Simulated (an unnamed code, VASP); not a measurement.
# Cross-check of PbC between VASP and the unnamed code, part 2 of 2

One calculation is typed for both programs; each brings its own data sets. How far apart do they land? The cell is generated by rule, not measured, and may not be a known phase. The cell is taken from a series of runs on this material, whose earlier steps may have relaxed, scaled, displaced or heated it; both programs get it as it stands.

VASP 6.6.1 and the unnamed code.

So far: The structure; the unnamed code: zone-centre phonons, PBEsol.

### Step 3. VASP: zone-centre phonons, PBEsol

Level of this step: PBEsol; plane waves and PAW (Pb_d, C); invented cell (VASP).

The same cell, functional, mesh and smearing now go to VASP, with its own data sets.

Lines of VASP's logs that name or quote its potential files are left out.

Contents of INCAR:

```
SYSTEM = PbC
PREC = Accurate
ENCUT = 600
EDIFF = 1E-08
NELM = 120
ISMEAR = 1
SIGMA = 0.15
LREAL = .FALSE.
ALGO = Normal
GGA = PS
NBANDS = 24
LORBIT = 11
LWAVE = .FALSE.
LCHARG = .FALSE.
ISIF = 2
IBRION = 8
LASPH = .TRUE.
GGA_COMPAT = .FALSE.
KPAR = 2
```

Contents of POSCAR:

```
PbC
1.0
    3.4934074506      0.0000000000      0.0000000000
   -1.7467037253      3.0253795980      0.0000000000
    0.0000000000      0.0000000000      6.2396144633
Pb C
2 2
Direct
    0.0000000000      0.0000000000      0.0000000000
    0.0000000000      0.0000000000      0.5000000000
    0.3333333333      0.6666666667      0.2500000000
    0.6666666667      0.3333333333      0.7500000000
```

Contents of KPOINTS:

```
Automatic mesh
0
Gamma
12 12 6
0 0 0
```

The projector-augmented-wave data sets are Pb_d and C (PBE family, release 64).

The run is started by

```
> mpirun -np 2 vasp_std
```

Numbers of over 12 decimals in the logs are rounded to 6 here.

Log:

```text
[banner, memory and clock lines left out]
running    2 mpi-ranks, on    1 nodes
 distrk:  each k-point on    1 cores,    2 groups
 distr:  one band on    1 cores,    1 groups

 POSCAR found type information on POSCAR PbC
 POSCAR found :  2 types and       4 ions
|                                                                             |
|               ----> ADVICE to this user running VASP <----                  |
|                                                                             |
|     You enforced a specific xc type in the INCAR file but a different       |
|     [... a line on the potential file left out ...]
|     I HOPE YOU KNOW WHAT YOU ARE DOING!                                     |
|                                                                             |

 LDA part: xc-table for (Slater+PW92), standard interpolation
 POSCAR, INCAR and KPOINTS ok, starting setup
 FFT: planning ... GRIDC
 FFT: planning ... GRID_SOFT
 FFT: planning ... GRID
 WAVECAR not read
 entering main loop
       N       E                     dE             d eps       ncg     rms          rms(c)
DAV:   1     0.383244809741E+03    0.38324E+03   -0.19393E+04  3648   0.202E+03
DAV:   2     0.133201693833E+02   -0.36992E+03   -0.36118E+03  3808   0.479E+02
DAV:   3    -0.195935505257E+02   -0.32914E+02   -0.32195E+02  4792   0.162E+02
DAV:   4    -0.209591388082E+02   -0.13656E+01   -0.13549E+01  4392   0.319E+01
DAV:   5    -0.210179600525E+02   -0.58821E-01   -0.58799E-01  5400   0.622E+00    0.565E+00
DAV:   6    -0.195654347113E+02    0.14525E+01   -0.61724E+00  5304   0.216E+01    0.159E+00
DAV:   7    -0.195900083119E+02   -0.24574E-01   -0.49775E-01  3888   0.413E+00    0.118E+00
DAV:   8    -0.195847638870E+02    0.52444E-02   -0.11613E-01  5392   0.279E+00    0.518E-01
DAV:   9    -0.195757043897E+02    0.90595E-02   -0.30510E-02  5176   0.143E+00    0.125E-01
DAV:  10    -0.195758211067E+02   -0.11672E-03   -0.35990E-03  5136   0.335E-01    0.276E-02
DAV:  11    -0.195758203854E+02    0.72128E-06   -0.10907E-04  4384   0.692E-02    0.220E-02
DAV:  12    -0.195758160648E+02    0.43206E-05   -0.99506E-06  5560   0.251E-02    0.992E-03
DAV:  13    -0.195758136861E+02    0.23787E-05   -0.10734E-05  5216   0.276E-02    0.327E-03
DAV:  14    -0.195758138655E+02   -0.17931E-06   -0.81246E-07  4944   0.727E-03    0.111E-03
DAV:  15    -0.195758139401E+02   -0.74676E-07   -0.73433E-08  4744   0.195E-03    0.268E-04
DAV:  16    -0.195758139451E+02   -0.49331E-08   -0.25345E-09  2520   0.516E-04
   1 F= -.19575814E+02 E0= -.19575675E+02  d E =-.415417E-03
 Linear response reoptimize wavefunctions to high precision
DAV:   1    -0.195758139498E+02   -0.47598E-08   -0.12684E-09  2776   0.309E-04
DAV:   2    -0.195758139499E+02   -0.47748E-10   -0.32598E-10  2280   0.182E-04
 Linear response DOF=           4
 Linear response progress:
  Degree of freedom:   1/  4
       N       E                     dE             d eps       ncg     rms          rms(c)
RMM:   1    -0.318976877019E+00   -0.31898E+00   -0.52949E-02 16652   0.531E+00
RMM:   2    -0.321496597465E+00   -0.25197E-02   -0.16346E-02 18199   0.104E+00    0.483E-02
RMM:   3    -0.321397158878E+00    0.99439E-04   -0.19675E-03 20276   0.329E-01    0.279E-02
RMM:   4    -0.320916869609E+00    0.48029E-03   -0.22377E-04 20549   0.115E-01    0.465E-03
RMM:   5    -0.320913587544E+00    0.32821E-05   -0.29477E-05 21522   0.444E-02    0.273E-03
RMM:   6    -0.320923852757E+00   -0.10265E-04   -0.10805E-05 21138   0.164E-02    0.841E-04
RMM:   7    -0.320929476124E+00   -0.56234E-05   -0.19730E-06 21533   0.654E-03    0.354E-04
RMM:   8    -0.320928758762E+00    0.71736E-06   -0.19999E-06 21072   0.283E-03    0.528E-05
RMM:   9    -0.320929111365E+00   -0.35260E-06   -0.79345E-07 21526   0.129E-03    0.180E-05
RMM:  10    -0.320929123857E+00   -0.12492E-07   -0.49103E-07 21841   0.654E-04    0.738E-06
RMM:  11    -0.320929126479E+00   -0.26217E-08   -0.15465E-07 21833   0.335E-04    0.535E-06
RMM:  12    -0.320929064949E+00    0.61531E-07    0.77277E-08 22032   0.181E-04    0.211E-06
RMM:  13    -0.320929050273E+00    0.14676E-07   -0.32966E-08 21417   0.108E-04    0.121E-06
RMM:  14    -0.320929020349E+00    0.29924E-07    0.75167E-09 20385   0.697E-05    0.342E-07
RMM:  15    -0.320929015492E+00    0.48573E-08   -0.20039E-08 18190   0.489E-05    0.138E-07
 first order change of Fermi-energy  -0.20321E-04
 force on displaced ion       1 direction 1 :  -1.663   0.000   0.000
 Linear response progress:
  Degree of freedom:   2/  4
       N       E                     dE             d eps       ncg     rms          rms(c)
RMM:   1    -0.357674133713E+00   -0.35767E+00   -0.47236E-02  6748   0.549E+00
RMM:   2    -0.358828253675E+00   -0.11541E-02   -0.25102E-02  7597   0.121E+00    0.173E-01
RMM:   3    -0.359801544249E+00   -0.97329E-03   -0.65711E-03  8413   0.504E-01    0.251E-01
RMM:   4    -0.357946103568E+00    0.18554E-02   -0.13534E-03  8316   0.220E-01    0.256E-02
RMM:   5    -0.357644222403E+00    0.30188E-03   -0.13339E-04  8694   0.916E-02    0.105E-02
RMM:   6    -0.357617144911E+00    0.27077E-04   -0.67404E-05  8650   0.355E-02    0.271E-03
RMM:   7    -0.357611761181E+00    0.53837E-05    0.15168E-06  8801   0.139E-02    0.781E-04
RMM:   8    -0.357619084508E+00   -0.73233E-05   -0.27471E-05  8949   0.635E-03    0.359E-04
RMM:   9    -0.357619271069E+00   -0.18656E-06   -0.65875E-06  8920   0.295E-03    0.603E-05
RMM:  10    -0.357619408112E+00   -0.13704E-06   -0.47049E-06  9082   0.147E-03    0.501E-05
RMM:  11    -0.357619060396E+00    0.34772E-06   -0.94642E-07  9021   0.757E-04    0.166E-05
RMM:  12    -0.357619158128E+00   -0.97733E-07   -0.12598E-06  9255   0.409E-04    0.137E-05
RMM:  13    -0.357618977398E+00    0.18073E-06   -0.48106E-07  9114   0.225E-04    0.244E-06
RMM:  14    -0.357618958234E+00    0.19164E-07   -0.30315E-07  9379   0.139E-04    0.214E-06
RMM:  15    -0.357618935834E+00    0.22400E-07   -0.22293E-07  8804   0.910E-05    0.122E-06
RMM:  16    -0.357618919598E+00    0.16236E-07   -0.12728E-07  8629   0.639E-05    0.111E-06
RMM:  17    -0.357618907108E+00    0.12490E-07   -0.76485E-08  8297   0.492E-05    0.503E-07
RMM:  18    -0.357618895092E+00    0.12015E-07   -0.53767E-08  8679   0.407E-05    0.777E-07
RMM:  19    -0.357618896340E+00   -0.12475E-08   -0.26124E-08  7760   0.353E-05    0.892E-07
 first order change of Fermi-energy  -0.12215E-04
 force on displaced ion       1 direction 3 :  -0.000   0.000  -9.015
 Linear response progress:
  Degree of freedom:   3/  4
       N       E                     dE             d eps       ncg     rms          rms(c)
RMM:   1    -0.112478112614E+00   -0.11248E+00   -0.18266E-03 26230   0.159E+00
RMM:   2    -0.107315920405E+00    0.51622E-02   -0.45240E-03 22409   0.552E-01    0.626E-02
RMM:   3    -0.107791438234E+00   -0.47552E-03   -0.12354E-03 25663   0.219E-01    0.320E-02
RMM:   4    -0.108162313273E+00   -0.37088E-03   -0.18443E-04 24714   0.834E-02    0.970E-03
RMM:   5    -0.108162915784E+00   -0.60251E-06   -0.25180E-05 26533   0.355E-02    0.725E-03
RMM:   6    -0.108117226876E+00    0.45689E-04   -0.80688E-06 24895   0.136E-02    0.258E-03
RMM:   7    -0.108116877632E+00    0.34924E-06    0.10219E-06 26754   0.614E-03    0.122E-03
RMM:   8    -0.108130040435E+00   -0.13163E-04   -0.79924E-07 24843   0.266E-03    0.525E-04
RMM:   9    -0.108133175419E+00   -0.31350E-05    0.34082E-07 26561   0.147E-03    0.778E-05
RMM:  10    -0.108132653184E+00    0.52223E-06   -0.64869E-08 26805   0.526E-04    0.266E-05
RMM:  11    -0.108132690559E+00   -0.37375E-07    0.35080E-08 27230   0.213E-04    0.928E-06
RMM:  12    -0.108132666196E+00    0.24362E-07    0.20790E-08 27327   0.901E-05    0.324E-06
RMM:  13    -0.108132660002E+00    0.61941E-08   -0.12398E-08 27385   0.427E-05    0.153E-06
 first order change of Fermi-energy  -0.78952E-04
 force on displaced ion       3 direction 1 :  -2.813   0.001   0.000
 Linear response progress:
  Degree of freedom:   4/  4
       N       E                     dE             d eps       ncg     rms          rms(c)
RMM:   1    -0.120984097364E+00   -0.12098E+00    0.21078E-02 10046   0.167E+00
RMM:   2    -0.115998675913E+00    0.49854E-02   -0.58758E-03  7432   0.651E-01    0.658E-02
RMM:   3    -0.116303984773E+00   -0.30531E-03   -0.13971E-03  8581   0.244E-01    0.306E-02
RMM:   4    -0.116572019586E+00   -0.26803E-03   -0.17111E-04  8162   0.928E-02    0.130E-02
RMM:   5    -0.116602496824E+00   -0.30477E-04   -0.36645E-05  8699   0.437E-02    0.902E-03
RMM:   6    -0.116613131773E+00   -0.10635E-04   -0.27257E-06  8215   0.162E-02    0.356E-03
RMM:   7    -0.116611085797E+00    0.20460E-05   -0.17817E-06  8052   0.873E-03    0.105E-03
RMM:   8    -0.116608719118E+00    0.23667E-05   -0.57005E-07  8736   0.434E-03    0.264E-04
RMM:   9    -0.116608388625E+00    0.33049E-06    0.89467E-08  9098   0.152E-03    0.152E-04
RMM:  10    -0.116607784551E+00    0.60407E-06   -0.96883E-08  8981   0.580E-04    0.235E-05
RMM:  11    -0.116607904103E+00   -0.11955E-06   -0.47600E-09  9255   0.211E-04    0.115E-05
RMM:  12    -0.116607878641E+00    0.25463E-07    0.44410E-08  8793   0.972E-05    0.300E-06
RMM:  13    -0.116607893545E+00   -0.14904E-07   -0.97724E-09  9369   0.448E-05    0.115E-06
RMM:  14    -0.116607889877E+00    0.36676E-08    0.87673E-09  9336   0.220E-05    0.468E-07
 first order change of Fermi-energy   0.22798E-04
 force on displaced ion       3 direction 3 :  -0.000  -0.000  -2.049
 Linear response finished
```

OUTCAR, selected parts (step 3):

```text
ion  position               nearest neighbor table
   1  0.000  0.000  0.000-   3 2.55   4 2.55   4 2.55   3 2.55   4 2.55   3 2.55   2 3.12   2 3.12

  LATTYP: Found a hexagonal cell.
 ALAT       =     3.4934074506
 C/A-ratio  =     1.7861112829

 Subroutine GETGRP returns: Found 24 space group operations
 (whereof 12 operations were pure point group operations)

The static configuration has the point symmetry D_3d.
 The point group associated with its full space group is D_6h.

 Found     76 irreducible k-points:

   k-points           NKPTS =     76   k-points in BZ     NKDIM =     76   number of bands    NBANDS=     24

   dimension x,y,z NGX =    28 NGY =   28 NGZ =   50
   dimension x,y,z NGXF=    56 NGYF=   56 NGZF=  100

   ENCUT  =  600.0 eV  44.10 Ry    6.64 a.u.   6.98  6.98 12.46*2*pi/ulx,y,z

   NELECT =      36.0000    total number of electrons

 k-points in reciprocal lattice and weights: Automatic mesh
   0.00000000  0.00000000  0.00000000       0.001
   0.08333333  0.00000000  0.00000000       0.007
   0.16666667  0.00000000  0.00000000       0.007
   0.25000000  0.00000000  0.00000000       0.007
   0.33333333 -0.00000000  0.00000000       0.007
   0.41666667  0.00000000  0.00000000       0.007
   0.50000000  0.00000000  0.00000000       0.003
   0.08333333  0.08333333  0.00000000       0.007
   0.16666667  0.08333333  0.00000000       0.014
[...]
0.33333333  0.25000000  0.50000000       0.014
   0.33333333  0.33333333  0.50000000       0.002

 average (electrostatic) potential at core
       1 -88.8409       2 -88.8409       3 -47.2381       4 -47.2381

  Total        0.0276355      0.0276355      0.0316015      0.0000000      0.0000000     -0.0000000
  in kB        0.6714159      0.6714159      0.7677704      0.0000000      0.0000000     -0.0000000
  external PRESSURE =       0.7035341 kB  Pullay stress =       0.0000000 kB

  energy-cutoff  :      600.00
  volume of cell :       65.95
      direct lattice vectors                 reciprocal lattice vectors
     3.493407451  0.000000000  0.000000000     0.286253469  0.165268517  0.000000000
    -1.746703725  3.025379598  0.000000000     0.000000000  0.330537034  0.000000000
     0.000000000  0.000000000  6.239614463     0.000000000  0.000000000  0.160266312

 POSITION                                       TOTAL-FORCE (eV/Angst)
 -----------------------------------------------------------------------------------
      0.00000      0.00000      0.00000        -0.000000      0.000000     -0.000000
      0.00000      0.00000      3.11981        -0.000000      0.000000     -0.000000
     -0.00000      2.01692      1.55990         0.000000      0.000000     -0.000000
      1.74670      1.00846      4.67971         0.000000     -0.000000      0.000000
 -----------------------------------------------------------------------------------
    total drift:                               -0.000000     -0.000000      0.000000

 Eigenvectors and eigenvalues of the dynamical matrix
 ----------------------------------------------------

   1 f  =    7.816830 THz    49.114592 2PiTHz  260.741384 cm-1    32.327797 meV
             X         Y         Z           dx          dy          dz
      0.000000  0.000000  0.000000     0.000000   -0.000000    0.000000
      0.000000  0.000000  3.119807     0.000000   -0.000000    0.000000
     -0.000000  2.016920  1.559904     0.000000   -0.000000   -0.707107
      1.746704  1.008460  4.679711    -0.000000    0.000000    0.707107

   2 f  =    7.746459 THz    48.672436 2PiTHz  258.394051 cm-1    32.036765 meV
             X         Y         Z           dx          dy          dz
      0.000000  0.000000  0.000000    -0.000000   -0.000000   -0.000000
      0.000000  0.000000  3.119807    -0.000000   -0.000000   -0.000000
     -0.000000  2.016920  1.559904    -0.000014   -0.707107    0.000000
      1.746704  1.008460  4.679711     0.000014    0.707107   -0.000000

   3 f  =    7.746459 THz    48.672436 2PiTHz  258.394051 cm-1    32.036765 meV
             X         Y         Z           dx          dy          dz
      0.000000  0.000000  0.000000     0.000000    0.000000    0.000000
      0.000000  0.000000  3.119807     0.000000    0.000000    0.000000
     -0.000000  2.016920  1.559904     0.707107   -0.000014    0.000000
      1.746704  1.008460  4.679711    -0.707107    0.000014   -0.000000

   4 f  =    7.593664 THz    47.712400 2PiTHz  253.297378 cm-1    31.404858 meV
             X         Y         Z           dx          dy          dz
      0.000000  0.000000  0.000000    -0.000009   -0.165926   -0.000000
      0.000000  0.000000  3.119807    -0.000009   -0.165926    0.000000
     -0.000000  2.016920  1.559904     0.000038    0.687363    0.000000
      1.746704  1.008460  4.679711     0.000038    0.687363   -0.000000

   5 f  =    7.593664 THz    47.712400 2PiTHz  253.297378 cm-1    31.404858 meV
             X         Y         Z           dx          dy          dz
      0.000000  0.000000  0.000000     0.165926   -0.000009    0.000000
      0.000000  0.000000  3.119807     0.165926   -0.000009    0.000000
     -0.000000  2.016920  1.559904    -0.687363    0.000038    0.000000
      1.746704  1.008460  4.679711    -0.687363    0.000038   -0.000000

   6 f  =    4.856657 THz    30.515275 2PiTHz  162.000634 cm-1    20.085510 meV
             X         Y         Z           dx          dy          dz
      0.000000  0.000000  0.000000     0.000000   -0.000000   -0.165667
      0.000000  0.000000  3.119807     0.000000   -0.000000   -0.165667
     -0.000000  2.016920  1.559904     0.000000   -0.000000    0.687426
      1.746704  1.008460  4.679711    -0.000000    0.000000    0.687426

   7 f  =    4.468996 THz    28.079530 2PiTHz  149.069663 cm-1    18.482274 meV
             X         Y         Z           dx          dy          dz
      0.000000  0.000000  0.000000    -0.000000    0.000000   -0.707107
      0.000000  0.000000  3.119807     0.000000   -0.000000    0.707107
     -0.000000  2.016920  1.559904    -0.000000   -0.000000    0.000000
      1.746704  1.008460  4.679711    -0.000000   -0.000000   -0.000000

   8 f  =    0.865077 THz     5.435440 2PiTHz   28.855868 cm-1     3.577670 meV
             X         Y         Z           dx          dy          dz
      0.000000  0.000000  0.000000     0.000119    0.707107   -0.000000
      0.000000  0.000000  3.119807    -0.000119   -0.707107    0.000000
     -0.000000  2.016920  1.559904     0.000000    0.000000    0.000000
      1.746704  1.008460  4.679711     0.000000    0.000000   -0.000000

   9 f  =    0.865077 THz     5.435440 2PiTHz   28.855868 cm-1     3.577670 meV
             X         Y         Z           dx          dy          dz
      0.000000  0.000000  0.000000     0.707107   -0.000119    0.000000
      0.000000  0.000000  3.119807    -0.707107    0.000119   -0.000000
     -0.000000  2.016920  1.559904     0.000000   -0.000000   -0.000000
      1.746704  1.008460  4.679711    -0.000000   -0.000000    0.000000

  10 f/i=    0.001058 THz     0.006649 2PiTHz    0.035296 cm-1     0.004376 meV
             X         Y         Z           dx          dy          dz
      0.000000  0.000000  0.000000    -0.000000   -0.000000    0.687426
      0.000000  0.000000  3.119807    -0.000000   -0.000000    0.687426
     -0.000000  2.016920  1.559904    -0.000000   -0.000000    0.165667
      1.746704  1.008460  4.679711    -0.000000   -0.000000    0.165667

  11 f/i=    0.004518 THz     0.028386 2PiTHz    0.150698 cm-1     0.018684 meV
             X         Y         Z           dx          dy          dz
      0.000000  0.000000  0.000000     0.645883    0.235168    0.000000
      0.000000  0.000000  3.119807     0.645883    0.235168    0.000000
     -0.000000  2.016920  1.559904     0.155913    0.056768    0.000000
      1.746704  1.008460  4.679711     0.155913    0.056768    0.000000

  12 f/i=    0.004518 THz     0.028386 2PiTHz    0.150698 cm-1     0.018684 meV
             X         Y         Z           dx          dy          dz
      0.000000  0.000000  0.000000     0.235168   -0.645883    0.000000
      0.000000  0.000000  3.119807     0.235168   -0.645883    0.000000
     -0.000000  2.016920  1.559904     0.056768   -0.155913    0.000000
      1.746704  1.008460  4.679711     0.056768   -0.155913    0.000000

 ELASTIC MODULI CONTR FROM IONIC RELAXATION (kBar)
 Direction    XX          YY          ZZ          XY          YZ          ZX
 --------------------------------------------------------------------------------
 XX          -5.0343      5.0343     -0.0000     -0.0000      0.0000      0.0000
 YY           5.0343     -5.0343      0.0000      0.0000     -0.0000      0.0000
 ZZ          -0.0000      0.0000     -0.0000     -0.0000      0.0000      0.0000
 XY          -0.0000      0.0000     -0.0000     -5.0343     -0.0000      0.0000
 YZ           0.0000     -0.0000      0.0000     -0.0000     -0.0000      0.0000
 ZX           0.0000      0.0000      0.0000      0.0000      0.0000      0.0000
 --------------------------------------------------------------------------------
```

### Step 4. Side by side

Known differences besides the potentials themselves: VASP's run holds the zone centre alone; the cutoff is 420 eV in the unnamed code and 600 eV in VASP; the unnamed code makes its cores anew for this functional, VASP keeps those of its PBE data sets. Total energies have different zeros and are not compared.

Zone-centre modes by rising frequency (cm⁻¹; imaginary ones negative):

```tsv
program	modes
unnamed code	0.0, 0.0, 0.0, 28.2, 28.2, 148.5, 161.2, 252.2, 252.2, 257.8, 258.0, 258.0
VASP	-0.2, -0.2, 0.0, 28.9, 28.9, 149.1, 162.0, 253.3, 253.3, 258.4, 258.4, 260.7
```

The two lists differ in the order or number of single and degenerate modes, so they aren't paired one by one; the r.m.s. figure in the results sets the two lists side by side in order.

### Step 5. Summary of results

| Item | Value |
| --- | --- |
| r.m.s. difference of the optical zone-centre modes, each program's sorted by frequency (zone-centre phonons, PBEsol) | 1.1 cm⁻¹ |

What this shows: The r.m.s. difference of the optical zone-centre modes, each program's sorted by frequency is 1.1 cm⁻¹ (zone-centre phonons, PBEsol). How closely two codes agree says nothing of how well the functional describes the real material.

[Lines on the potential files, build, host, timing and source positions are cut from VASP's logs without a mark.]

[Logs are printed without paths, hosts, clocks, repeated set-up lines and the standing remarks that a program may print on its own settings, such as how far it seeks lower states.]

[Hosts, paths, dates, database ids (printed as entryN), source tags and the programs' standing remarks are cut or masked in the printed files.]

[VASP runs that did not converge can be left out without a line of their own.]
